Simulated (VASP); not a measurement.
Consider the following.

```yaml
crystal:
  lattice:
    - [2.33922, -4.05165, 0.00000]
    - [2.33922, 4.05165, 0.00000]
    - [0.00000, 0.00000, 7.67084]
  atoms:
    - { symbol: Pb, position: [0.00000, 0.00000, 0.00000] }
    - { symbol: I, position: [0.33333, 0.66667, 0.24244] }
    - { symbol: I, position: [0.66667, 0.33333, 0.75756] }
```

Calculation: PBE GGA, VASP's PBE PAW potentials (set 64) (plane waves; VASP). Settings: 480 eV cut-off, 8×8×6 Γ-centred mesh, Gaussian smearing of 0.050 eV, potentials Pb_d I.

Without a dispersion term in the relaxation, distances and binding between the weakly bound layers, chains or molecules are unreliable, and so is what depends on them.

Each row applies one change to this cell, which was relaxed at other settings and keeps the small stress of the first row; at a fixed cut-off the stress holds a Pulay part, so it need not integrate to ΔE exactly. The ions were not relaxed again in the first row, as they were in the strained rows, and its stress lies off their trend, so read the change of stress with strain from the strained rows alone. Stress is in GPa, positive when the cell is compressed.

```tsv
change	ΔE (meV/atom)	σxx	σyy	σzz	largest shear component, with its sign (GPa)
none	0.0	-0.05	-0.05	-0.01	0.00
uniaxial strain of -1.5 % along z with the ions relaxed	0.4	0.02	0.02	0.10	0.00
uniaxial strain of +2.0 % along z with the ions relaxed	-0.2	-0.02	-0.02	0.00	0.00
uniaxial strain of -2.0 % along z with the ions relaxed	0.6	0.03	0.03	0.12	0.00
uniaxial strain of +2.5 % along z with the ions relaxed	-0.3	-0.03	-0.03	-0.01	0.00
uniaxial strain of -2.5 % along z with the ions relaxed	0.8	0.04	0.04	0.15	0.00
uniaxial strain of +3.0 % along z with the ions relaxed	-0.2	-0.03	-0.03	-0.02	0.00
uniaxial strain of -3.0 % along z with the ions relaxed	1.1	0.06	0.06	0.17	0.00
```

Failed runs are left out, and for metals the shear rows, which the mesh's noise covers.

The compound is PbI2 in the 1T layered structure.
